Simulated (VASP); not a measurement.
# InCNF₂: constrained RPA: how the levels kept from screening move one pair's Coulomb integrals

InCNF₂, molecule in box, 5 atoms in the cell. PBE, constrained RPA for the effective Coulomb interaction; PAW potentials N_GW, C_GW, In_d_GW, F_GW (PBE set).

Room added around the molecule (Å): 8; Target states: HOMO and LUMO; Empty bands asked for: 434; Cutoff of the response function (eV): 80.

## Input

INCAR.step1:
```
ENCUT = 490
PREC = Accurate
ISMEAR = -1
SIGMA = 0.02
LASPH = T
EDIFF = 1E-7
GGA = PE
ALGO = Normal
NELM = 150
LWAVE = T
LCHARG = F
```

INCAR.step2, as INCAR.step1 but for:
```
- NELM = 150
+ NELM = 40
+ NELMIN = 12
+ NBANDS = 452
+ LOPTICS = T
```

INCAR.step3:
```
ENCUT = 490
PREC = Accurate
ISMEAR = -1
SIGMA = 0.02
LASPH = T
GGA = PE
ALGO = CRPA
NBANDS = 452
ENCUTGW = 80
PRECFOCK = Fast
LOCALIZED_BASIS = BLOCH
LWAVE = F
LCHARG = F
NTARGET_STATES = 18 19
```

INCAR.step4, as INCAR.step3 but for:
```
+ NCRPA_BANDS = 18 19
```

INCAR.step5 to INCAR.step6 change the same tag again: NCRPA_BANDS = 17 18 19 20, 16 17 18 19 20 21.

KPOINTS:
```
k-points
0
Gamma
  1 1 1
```

POSCAR:
```
InCNF2
1.0
   11.1700000000      0.0000000000      0.0000000000
    0.0000000000     11.7800000000      0.0000000000
    0.0000000000      0.0000000000     10.9700000000
N C In F
1 1 1 2
Direct
    0.6419024100      0.3394057700      0.6351458500
    0.5905953500      0.3989898200      0.5703327300
    0.4983034900      0.5061714700      0.4537511400
    0.3580975900      0.4614261500      0.3648541500
    0.5440599800      0.6605942300      0.4233591600
```

Commands (each step's output is kept before the next begins):
```
cat potpaw_PBE.64/N_GW/POTCAR potpaw_PBE.64/C_GW/POTCAR potpaw_PBE.64/In_d_GW/POTCAR potpaw_PBE.64/F_GW/POTCAR > POTCAR
cp INCAR.step1 INCAR
mpirun -np 4 vasp_std > vasp.out
cp INCAR.step2 INCAR
mpirun -np 4 vasp_std > vasp.out
cp INCAR.step3 INCAR
mpirun -np 4 vasp_std > vasp.out
rm WFULL*.tmp
cp INCAR.step4 INCAR
mpirun -np 4 vasp_std > vasp.out
rm WFULL*.tmp
cp INCAR.step5 INCAR
mpirun -np 4 vasp_std > vasp.out
rm WFULL*.tmp
cp INCAR.step6 INCAR
mpirun -np 4 vasp_std > vasp.out
```

## Result

- Smallest screened Coulomb mean in the table (eV): 6.56
- Largest (eV): 6.60

The same integrals with different levels kept from screening:

| Transitions left out of the screening | Number of target states | Screened Coulomb mean (eV) | Screened exchange between states (eV) | Bare exchange between states (eV) |
|---|---|---|---|---|
| nothing | 2 | 6.56 | 0.27 | 0.52 |
| HOMO and LUMO (bands 18 to 19) | 2 | 6.58 | 0.29 | 0.52 |
| HOMO-1 to LUMO+1 (bands 17 to 20) | 2 | 6.58 | 0.29 | 0.52 |
| HOMO-2 to LUMO+2 (bands 16 to 21) | 2 | 6.60 | 0.30 | 0.52 |

Target levels:

| Band | Energy (eV) | Occupation |
|---|---|---|
| 18 | -8.59 | 1.00 |
| 19 | -3.42 | 0.00 |

VASP 6.6.1 took 252 s on 4 cores (Intel Xeon 6975P-C (Granite Rapids)), a shared host.
